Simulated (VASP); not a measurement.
Here is a VASP 6.6.1 calculation.

Contents of POSCAR:

```
ZnHgOs
1.0
    3.4467960000     -0.0025710000      0.0024310000
   -0.0025710000      3.4538900000     -0.0016090000
    0.0029740000     -0.0019690000      4.2177730000
Hg Os Zn
1 1 1
Direct
    0.0057510000      0.0019660000      0.9990410000
    0.4976000000      0.4990720000      0.5019850000
    0.4689810000      0.6169130000      0.9930990000
```

INCAR.step1

```
PREC = Accurate
ENCUT = 520
ISMEAR = -1
SIGMA = 0.1
LREAL = False
LASPH = True
NELM = 100
NBANDS = 23
GGA = PE
ALGO = Normal
EDIFF = 1E-4
LWAVE = True
LCHARG = False
```

INCAR.step2

```
PREC = Accurate
ENCUT = 520
EDIFF = 1E-6
ISMEAR = -1
SIGMA = 0.1
LREAL = False
LASPH = True
NELM = 100
ALGO = Normal
ISIF = 2
LWAVE = False
LCHARG = False
METAGGA = R2SCAN
LMIXTAU = True
NBANDS = 23
ISTART = 1
```

Contents of KPOINTS:

```
Automatic mesh
0
Gamma
  5 5 4
  0 0.5 0
```

Potentials or basis: VASP PAW PBE potentials, release 64 (Hg, Os, Zn).

The run is started by

```sh
$ cat potpaw_PBE.64/Hg/POTCAR potpaw_PBE.64/Os/POTCAR potpaw_PBE.64/Zn/POTCAR > POTCAR
$ cp INCAR.step1 INCAR
$ mpirun -np 1 vasp_std > vasp.out
$ cp INCAR.step2 INCAR
$ mpirun -np 1 vasp_std > vasp.out
```

(1) What does it give for the largest force?

(2) Estimate the pressure.

(3) Predict the band gap on the k mesh.

Answers

(1) 7.848 eV/Å.

(2) 43.1 GPa.

(3) none (metal or under the smearing width).

Caveat: the k mesh is coarse (spacing up to 0.37 Å⁻¹), so the values aren't converged; the pressure on the cell as given is tens of GPa; the PAW data sets were made with another functional, which shifts forces and pressure a little.

The r2SCAN single point behind this (3 atoms in its input) took 2.4 min on one MPI rank of Intel Xeon Platinum 8488C (Sapphire Rapids). The host was shared with other jobs, which can slow a run.
